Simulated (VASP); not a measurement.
# LiRe2 (LiRe2 in the C11b ordering) (I4/mmm) in VASP: notebook

The runs below take LiRe2 (LiRe2 in the C11b ordering) through single point, relaxation of cell and atoms, with PBE.

All numbers are computed with VASP 6.6.1; they aren't measurements. Logs are shortened: lines on timing, memory, paths and dates and some standing lists are left out, and cuts for length are marked.

## Step 1: The cell of the first run

It takes space group I4/mmm (No. 139, tetragonal). Conventional cell: a = 3.123 Å, b = 3.123 Å, c = 8.526 Å, α = 90.00°, β = 90.00°, γ = 90.00°. Li (site symmetry 4/mmm) has 10 Re at 2.66 to 2.79 Å and 4 Li at 3.12 Å within 3.5 Å. Within 3.4 Å of Re (site symmetry 4mm) lie 9 Re at 2.57 to 3.12 Å and 5 Li at 2.66 to 2.79 Å.

## Step 2: Single point, PBE

INCAR reads:

```
SYSTEM = LiRe2
  ALGO = Fast
  EDIFF = 1E-7
  ENCUT = 520
  GGA = PE
  ISIF = 2
  ISMEAR = 1
  LASPH = .True.
  LCHARG = .False.
  LREAL = .False.
  LWAVE = .False.
  NBANDS = 16
  NELM = 80
  PREC = Accurate
  SIGMA = 0.2
```

KPOINTS reads:

```
k-points
0
Gamma
  10 10 10
  0 0 0
```

POSCAR reads:

```
LiRe2
1.0
    3.1230951370      0.0000000000     -0.0000016103
    0.0000000000      3.1230951370     -0.0000016103
    1.5615497665      1.5615497665      4.2629030529
Li Re
1 2
Direct
    0.0000000000      0.0000000000      0.0000000000
    0.6729436127      0.6729436127      0.6541127745
    0.3270563873      0.3270563873      0.3458872255
```

Potentials or basis: VASP PAW PBE potentials, release 64 (Li_sv, Re).

Command:

```
cat potpaw_PBE.64/Li_sv/POTCAR potpaw_PBE.64/Re/POTCAR > POTCAR
mpirun -np 1 vasp_std > vasp.out
```

OUTCAR:

```text
SYSTEM = LiRe2
   EDIFF = 1E-7
   ENCUT = 520
   GGA = PE
   ISIF = 2
   ISMEAR = 1
   LASPH = .True.
   LREAL = .False.
   NELM = 80
   PREC = Accurate

 ion  position               nearest neighbor table
   1  0.000  0.000  0.000-   2 2.66   3 2.66   2 2.66   3 2.66   3 2.66   2 2.66   3 2.66   2 2.66
                             3 2.79   2 2.79
   2  0.673  0.673  0.654-   3 2.57   3 2.57   3 2.57   3 2.57   1 2.66   1 2.66   1 2.66   1 2.66
                             1 2.79   3 2.95
   3  0.327  0.327  0.346-   2 2.57   2 2.57   2 2.57   2 2.57   1 2.66   1 2.66   1 2.66   1 2.66
                             1 2.79   2 2.95

  LATTYP: Found a body centered tetragonal cell.
 ALAT       =     3.1230951370
 C/A-ratio  =     2.7299230258

  Lattice vectors:

 A1 = (   1.5615453705,  -1.5615497665,  -4.2629046632)
 A2 = (  -1.5615497665,   1.5615453705,  -4.2629046632)
 A3 = (   1.5615497665,   1.5615497665,   4.2629030529)

Analysis of symmetry for initial positions (statically):
=====================================================================
 Subroutine PRICEL returns:
 Original cell was already a primitive cell.

 Routine SETGRP: Setting up the symmetry group for a
 body centered tetragonal supercell.

 Subroutine GETGRP returns: Found 16 space group operations
 (whereof 16 operations were pure point group operations)
 out of a pool of 16 trial point group operations.

The static configuration has the point symmetry D_4h.

Analysis of symmetry for dynamics (positions and initial velocities):
=====================================================================
 Subroutine PRICEL returns:
 Original cell was already a primitive cell.

 Routine SETGRP: Setting up the symmetry group for a
 body centered tetragonal supercell.

 Subroutine GETGRP returns: Found 16 space group operations
 (whereof 16 operations were pure point group operations)
 out of a pool of 16 trial point group operations.

The dynamic configuration has the point symmetry D_4h.

 Subroutine INISYM returns: Found 16 space group operations
 (whereof 16 operations are pure point group operations),
 and found     1 'primitive' translations

----------------------------------------------------------------------------------------

                                     Primitive cell

[... 85 lines left out ...]
   ICHARG =      2    charge: 1-file 2-atom 10-const
   ISPIN  =      1    spin polarized calculation?
   LNONCOLLINEAR =      F non collinear calculations
   LSORBIT =      F    spin-orbit coupling
   LASPH  =      T    aspherical Exc in radial PAW
   ENCUT  =  520.0 eV  38.22 Ry    6.18 a.u.   5.81  5.81  8.93*2*pi/ulx,y,z
   NELM   =     80;   NELMIN=  2; NELMDL= -5     # of ELM steps
   EDIFF  = 0.1E-06   stopping-criterion for ELM
   LREAL  =      F    real-space projection
   EDIFFG = 0.1E-05   stopping-criterion for IOM
   NSW    =      0    number of steps for IOM
   IBRION =     -1    ionic relax: 0-MD 1-quasi-New 2-CG
   NFREE  =      0    steps in history (QN), initial steepest desc. (CG)
   ISIF   =      2    stress and relaxation
   ISYM   =      2    0-nonsym 1-usesym 2-fastsym
   POTIM  = 0.5000    time-step for ionic-motion
   TEBEG  =    0.0;   TEEND  =   0.0 temperature during run
   PSTRESS=    0.0 pullay stress
   NELECT =      17.0000    total number of electrons
   NUPDOWN=      -1.0000    fix difference up-down
   EMIN   =  10.00;   EMAX   =-10.00  energy-range for DOS
   EFERMI =   0.00;   METHOD = LEGACY
   ISMEAR =     1;   SIGMA  =   0.20  broadening in eV -4-tet -1-fermi 0-gaus
   EFERMI_NEDOS =   21; number of points for ismear=-14 and -15
   IALGO  =     68    algorithm
   IMIX   =      4    mixing-type and parameters
     AMIX     =   0.40;   BMIX     =  1.00
     AMIX_MAG =   1.60;   BMIX_MAG =  1.00
  volume/ion in A,a.u.               =      13.86        93.53
  Fermi-wavevector in a.u.,A,eV,Ry     =   1.215064  2.296138 20.087374  1.476380
  Thomas-Fermi vector in A             =   2.350463
   LORBIT       =      0    0 simple, 1 ext, 2 COOP (PROOUT), +10 PAW based schemes
   GGA     = PE    functional components
   LHFCALC =     F    Hartree Fock is set to
   AEXX    =    0.0000 exact exchange contribution
   IVDW    =     0    specifies the selected vdW correction
   LEPSILON=     F    determine dielectric tensor
   LRPA    =     F    only Hartree local field effects (RPA)
 non-spin polarized calculation
 RMM-DIIS sequential band-by-band and
 Methfessel and Paxton  Order N= 1 SIGMA  =   0.20
  energy-cutoff  :      520.00
  volume of cell :       41.58
 maximum number of plane-waves:      1132
   NGX = 11   NGY = 11   NGZ = 17

 number of electron      16.9999998 magnetization

 Free energy of the ion-electron system (eV)
  ---------------------------------------------------
  ext. energy  EPLUGINS =         0.00000000
  ---------------------------------------------------
  free energy    TOTEN  =       -25.99045804 eV

  energy without entropy =      -25.98979515  energy(sigma->0) =      -25.99023708

 E-fermi :   5.8555     XC(G=0): -12.2861

 val. band max:        5.8538164101   @ k =  -0.3000  -0.0000   0.1000
 cond. band min:       5.8582518173   @ k =  -0.4000   0.4000   0.0000
 fundamental gap:      0.0044354072
 Fermi energy:         5.8555092962

 k-point     1 :       0.0000    0.0000    0.0000
  band No.  band energies     occupation
      1     -38.3564      2.00000
      2      -2.3141      2.00000
      3       0.7694      2.00000
      4       1.4979      2.00000
      5       4.4011      2.00000
      6       4.4823      2.00000
[... 433 lines left out ...]
      3       2.0753      2.00000
      4       2.2008      2.00000
      5       2.5642      2.00000
      6       3.2947      2.00000
[... 8 lines left out ...]
     15      16.0683      0.00000
     16      17.1152      0.00000

 [... further k-points ...]
[... 5 lines left out ...]
  --------------------------------------------------------------------------------------
  -------------------------------------------------------------------------------------
  Total       -0.2395631     -0.2395631     -0.1647471     -0.0000000      0.0000000      0.0000000
  in kB       -9.2311225     -9.2311225     -6.3482263     -0.0000000      0.0000015      0.0000015
  external PRESSURE =      -8.2701571 kB  Pullay stress =       0.0000000 kB

 VOLUME and BASIS-vectors are now :
 -----------------------------------------------------------------------------
  energy-cutoff  :      520.00
  volume of cell :       41.58
      direct lattice vectors                 reciprocal lattice vectors
     3.123095137  0.000000000 -0.000001610     0.320195116 -0.000000060 -0.117291083
     0.000000000  3.123095137 -0.000001610    -0.000000060  0.320195116 -0.117291083
     1.561549766  1.561549766  4.262903053     0.000000121  0.000000121  0.234581835

 POSITION                                       TOTAL-FORCE (eV/Angst)
 -----------------------------------------------------------------------------------
      0.00000      0.00000      0.00000         0.000000      0.000000      0.000000
      3.12310      3.12310      2.78842        -0.000000     -0.000000     -0.131626
      1.56155      1.56155      1.47448         0.000000      0.000000      0.131626
 -----------------------------------------------------------------------------------
    total drift:                               -0.000000     -0.000000     -0.000000

  FREE ENERGIE OF THE ION-ELECTRON SYSTEM (eV)
  ---------------------------------------------------
  free  energy   TOTEN  =       -25.9904580420 eV

  energy  without entropy=      -25.9897951513  energy(sigma->0) =      -25.99023708
```

OSZICAR:

```text
N       E                     dE             d eps       ncg     rms          rms(c)
DAV:   1     0.284500663081E+02    0.28450E+02   -0.70273E+03  6504   0.126E+03
DAV:   2    -0.256410766445E+02   -0.54091E+02   -0.48827E+02  5360   0.294E+02
DAV:   3    -0.278917318630E+02   -0.22507E+01   -0.22145E+01  5608   0.436E+01
[... 28 lines left out ...]
RMM:  32    -0.259904569862E+02   -0.96731E-06   -0.34407E-06  4582   0.213E-02    0.413E-03
RMM:  33    -0.259904576152E+02   -0.62899E-06   -0.26626E-06  4170   0.200E-02    0.235E-03
RMM:  34    -0.259904579553E+02   -0.34008E-06   -0.16968E-06  3971   0.204E-02    0.292E-03
RMM:  35    -0.259904579693E+02   -0.13990E-07   -0.13041E-06  3827   0.212E-02    0.249E-03
RMM:  36    -0.259904580420E+02   -0.72741E-07   -0.89945E-07  3890   0.193E-02
   1 F= -.25990458E+02 E0= -.25990237E+02  d E =-.662891E-03
```

Wall time 71 s (1 thread of Intel Xeon 6975P-C (Granite Rapids), shared host); peak memory 0.19 GiB.

Results:

```
Free energy   : -25.9905 eV
Largest force : 0.132 eV/Å
```

Forces in eV/Å, atoms in the order of the input:
```
Li   0.000  0.000  0.000
Re   0.000  0.000 -0.132
Re   0.000  0.000  0.132
```

Caveat: the cutoff is under 1.25 times the usual one of these potentials, so pressure, stress and relaxed cells hold a basis-set (Pulay) error; spin-orbit coupling is left out, which moves the levels of the heavy elements.

## Step 3: Relaxation of cell and atoms, PBE

INCAR reads:

```
  PREC = Accurate
  ENCUT = 600
  EDIFF = 1E-6
  ISMEAR = 1
  SIGMA = 0.2
  LREAL = F
  LASPH = T
  NELM = 100
  ALGO = Normal
  ISIF = 3
  LWAVE = F
  LCHARG = F
  GGA = PE
  IBRION = 2
  NSW = 80
  EDIFFG = -0.001
```

KPOINTS reads:

```
regular mesh
0
Gamma
  10 10 10
```

POSCAR reads:

```
LiRe2
1.0
    3.1232979000      0.0000000000     -0.0000016104
    0.0000000000      3.1232979000     -0.0000016104
    1.5616511476      1.5616511476      4.2621305074
Li Re
1 2
Direct
    0.0000000000      0.0000000000      0.0000000000
    0.6729147709      0.6729147709      0.6541704582
    0.3270852291      0.3270852291      0.3458295418
```

Potentials or basis: VASP PAW PBE potentials, release 64 (Li_sv, Re).

Command:

```
cat potpaw_PBE.64/Li_sv/POTCAR potpaw_PBE.64/Re/POTCAR > POTCAR
mpirun -np 1 vasp_std > vasp.out
```

OUTCAR:

```text
PREC = Accurate
   ENCUT = 600
   EDIFF = 1E-6
   ISMEAR = 1
   LREAL = F
   LASPH = T
   NELM = 100
   ISIF = 3
   GGA = PE
   IBRION = 2
   NSW = 80
   EDIFFG = -0.001

 ion  position               nearest neighbor table
   1  0.000  0.000  0.000-   2 2.66   3 2.66   2 2.66   3 2.66   3 2.66   2 2.66   3 2.66   2 2.66
                             3 2.79   2 2.79
   2  0.673  0.673  0.654-   3 2.57   3 2.57   3 2.57   3 2.57   1 2.66   1 2.66   1 2.66   1 2.66
                             1 2.79   3 2.95
   3  0.327  0.327  0.346-   2 2.57   2 2.57   2 2.57   2 2.57   1 2.66   1 2.66   1 2.66   1 2.66
                             1 2.79   2 2.95

  LATTYP: Found a body centered tetragonal cell.
 ALAT       =     3.1232979000
 C/A-ratio  =     2.7292511020

  Lattice vectors:

 A1 = (   1.5616467524,  -1.5616511476,  -4.2621321178)
 A2 = (  -1.5616511476,   1.5616467524,  -4.2621321178)
 A3 = (   1.5616511476,   1.5616511476,   4.2621305074)

Analysis of symmetry for initial positions (statically):
=====================================================================
 Subroutine PRICEL returns:
 Original cell was already a primitive cell.

 Routine SETGRP: Setting up the symmetry group for a
 body centered tetragonal supercell.

 Subroutine GETGRP returns: Found 16 space group operations
 (whereof 16 operations were pure point group operations)
 out of a pool of 16 trial point group operations.

The static configuration has the point symmetry D_4h.

Analysis of symmetry for dynamics (positions and initial velocities):
=====================================================================
 Subroutine PRICEL returns:
 Original cell was already a primitive cell.

 Routine SETGRP: Setting up the symmetry group for a
 body centered tetragonal supercell.

 Subroutine GETGRP returns: Found 16 space group operations
 (whereof 16 operations were pure point group operations)
 out of a pool of 16 trial point group operations.

The dynamic configuration has the point symmetry D_4h.
[... 150 lines left out ...]

  energy without entropy =      -25.99189547  energy(sigma->0) =      -25.99235724

------------------------ aborting loop because EDIFF is reached ----------------------------------------

  FORCE on cell =-STRESS in cart. coord.  units (eV):
  Direction    XX          YY          ZZ          XY          YZ          ZX
  --------------------------------------------------------------------------------------
  -------------------------------------------------------------------------------------
  Total       -0.2349750     -0.2349750     -0.1517945     -0.0000000      0.0000000      0.0000000
  in kB       -9.0547929     -9.0547929     -5.8494214     -0.0000000      0.0000017      0.0000017
  external PRESSURE =      -7.9863357 kB  Pullay stress =       0.0000000 kB
[... 92 lines left out ...]
  FREE ENERGIE OF THE ION-ELECTRON SYSTEM (eV)
  ---------------------------------------------------
  free  energy   TOTEN  =       -25.9932434308 eV

  energy  without entropy=      -25.9928425860  energy(sigma->0) =      -25.99310982

[... ionic steps 4 to 58 ...]

--------------------------------------- Ionic step       59  -------------------------------------------

 number of electron      17.0000003 magnetization

------------------------ aborting loop because EDIFF is reached ----------------------------------------
[... 69 lines left out ...]
--------------------------------------- Ionic step       61  -------------------------------------------

 number of electron      17.0000003 magnetization

 Free energy of the ion-electron system (eV)
  ---------------------------------------------------
  ext. energy  EPLUGINS =         0.00000000
  ---------------------------------------------------
  free energy    TOTEN  =       -25.99377713 eV

  energy without entropy =      -25.99410951  energy(sigma->0) =      -25.99388792

 E-fermi :   5.8555     XC(G=0): -12.2758

 val. band max:        5.8323571512   @ k =  -0.3000   0.0000   0.2000
 cond. band min:       5.8607290385   @ k =  -0.4000   0.3000   0.0000
 fundamental gap:      0.0283718873
 Fermi energy:         5.8554879769

 k-point     1 :       0.0000    0.0000    0.0000
  band No.  band energies     occupation
      1     -38.3672      2.00000
      2      -2.3269      2.00000
      3       0.6929      2.00000
      4       1.4734      2.00000
      5       4.3809      2.00000
      6       4.4272      2.00000
      7       5.2461      2.00014
      8       5.2461      2.00014
      9       5.5584      2.05658
     10       6.1093     -0.07035
     11       6.1093     -0.07035
     12       9.4652     -0.00000
[... 331 lines left out ...]
 k-point    24 :       0.4000    0.3000    0.0000
  band No.  band energies     occupation
      1     -38.3569      2.00000
      2       1.3405      2.00000
      3       2.0505      2.00000
      4       2.1937      2.00000
      5       2.5447      2.00000
      6       3.2982      2.00000
      7       4.2804      2.00000
      8       5.2184      2.00006
      9       5.8960      0.66505
     10       7.6943     -0.00000
     11       8.3195     -0.00000
     12       9.2624     -0.00000

 [... further k-points ...]
[... 5 lines left out ...]
  --------------------------------------------------------------------------------------
  -------------------------------------------------------------------------------------
  Total       -0.0011859     -0.0011859     -0.0005000     -0.0000000      0.0000000      0.0000000
  in kB       -0.0456515     -0.0456515     -0.0192483     -0.0000000      0.0000000      0.0000000
  external PRESSURE =      -0.0368505 kB  Pullay stress =       0.0000000 kB
[... 18 lines left out ...]
  FREE ENERGIE OF THE ION-ELECTRON SYSTEM (eV)
  ---------------------------------------------------
  free  energy   TOTEN  =       -25.9937771272 eV

  energy  without entropy=      -25.9941095070  energy(sigma->0) =      -25.99388792

 reached required accuracy - stopping structural energy minimisation
```

Wall time 9.7 min (1 thread of Intel Xeon 6975P-C (Granite Rapids), shared host); peak memory 0.24 GiB.

Results:

| Quantity | Value |
| --- | --- |
| Free energy | -25.9938 eV |
| Relaxed volume | 13.87 Å³/atom |
| Relaxed cell | a = 3.119 Å, b = 3.119 Å, c = 4.813 Å, α = 71.09°, β = 71.09°, γ = 90.00° |
| Space group after relaxing (to 0.05 Å) | I4/mmm (No. 139) |
| Energy gained by relaxing | 0.4 meV/atom |
| Ionic steps | 61 |
| Pressure after relaxing | 0.0 GPa |

The path:
```csv
step,energy change (eV),largest force (eV/Å),pressure (GPa),volume (Å³)
1,0.0000,0.1314,-0.80,41.58
3,-0.0007,0.0440,0.26,41.43
5,-0.0012,0.0209,0.05,41.62
7,-0.0011,0.0235,-0.27,41.66
9,-0.0012,0.0020,0.04,41.61
11,-0.0012,0.0054,0.03,41.61
13,-0.0012,0.0006,-0.02,41.61
15,-0.0012,0.0008,-0.01,41.61
17,-0.0012,0.0026,0.00,41.61
19,-0.0012,0.0025,0.06,41.61
21,-0.0012,0.0012,0.02,41.61
23,-0.0012,0.0056,0.02,41.61
25,-0.0012,0.0004,0.02,41.61
27,-0.0012,0.0042,0.03,41.61
29,-0.0012,0.0086,-0.09,41.63
31,-0.0012,0.0044,-0.06,41.62
33,-0.0012,0.0022,-0.03,41.62
35,-0.0012,0.0015,-0.03,41.62
37,-0.0012,0.0077,0.03,41.60
39,-0.0012,0.0051,0.06,41.61
41,-0.0012,0.0023,0.01,41.62
43,-0.0012,0.0021,0.01,41.62
45,-0.0012,0.0053,-0.10,41.64
47,-0.0012,0.0058,-0.07,41.63
49,-0.0012,0.0059,-0.02,41.61
51,-0.0012,0.0035,0.05,41.61
53,-0.0012,0.0056,-0.04,41.63
55,-0.0012,0.0020,-0.04,41.62
57,-0.0012,0.0044,0.00,41.62
59,-0.0012,0.0073,0.00,41.62
61,-0.0012,0.0002,0.00,41.62
```

Final structure:
```cif
data_structure
_symmetry_space_group_name_H-M 'P 1'
_symmetry_Int_Tables_number 1
_cell_length_a 3.1191
_cell_length_b 3.1191
_cell_length_c 4.8130
_cell_angle_alpha 71.093
_cell_angle_beta 71.093
_cell_angle_gamma 90.000
_cell_volume 41.62
loop_
_atom_site_label
_atom_site_type_symbol
_atom_site_fract_x
_atom_site_fract_y
_atom_site_fract_z
_atom_site_occupancy
Li1 Li 0.00000 0.00000 0.00000 1
Re1 Re 0.67391 0.67391 0.65219 1
Re2 Re 0.32609 0.32609 0.34781 1
```

Caveat: the cutoff is under 1.25 times the usual one of these potentials, so pressure, stress and relaxed cells hold a basis-set (Pulay) error; spin-orbit coupling is left out, which moves the levels of the heavy elements.
